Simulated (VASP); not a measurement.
Here is the system:

```xyz
6
Lattice="4.5053 0.0000 0.0000 0.0000 4.5053 0.0000 0.0000 0.0000 3.1767" Properties=species:S:1:pos:R:3 pbc="T T T"
Ir     2.3501     2.2948     1.5183
Ir    -0.0494    -0.0268    -0.0163
O      3.0515     3.1229     0.1017
O      1.3554     1.3809    -0.0232
O      3.5728     0.8613     1.5166
O      0.9828     3.6302     1.6679
```

Computed with PBE GGA, VASP's PBE PAW potentials (set 64) (plane waves; VASP 6.6.1). Run with 400 eV cut-off, 5×5×7 Γ-centred mesh, Gaussian smearing of 0.14 eV, potentials Ir O.

At this cut-off the stress carries a Pulay error, which pulls relaxed volumes low.

Question: What does the run give for the energy per atom (σ→0), pressure?

Answer: 
```
Quantity                       Result
---------------------  --------------
energy per atom (σ→0)  -6.860 eV/atom
pressure                     5.85 GPa
```

Only differences to runs with the same potentials and settings are physical.

The structure comes from a computed database's IrO2 entry; how it stands against other phases isn't given here. The cell was not relaxed at this level, atoms are displaced from their ideal sites.
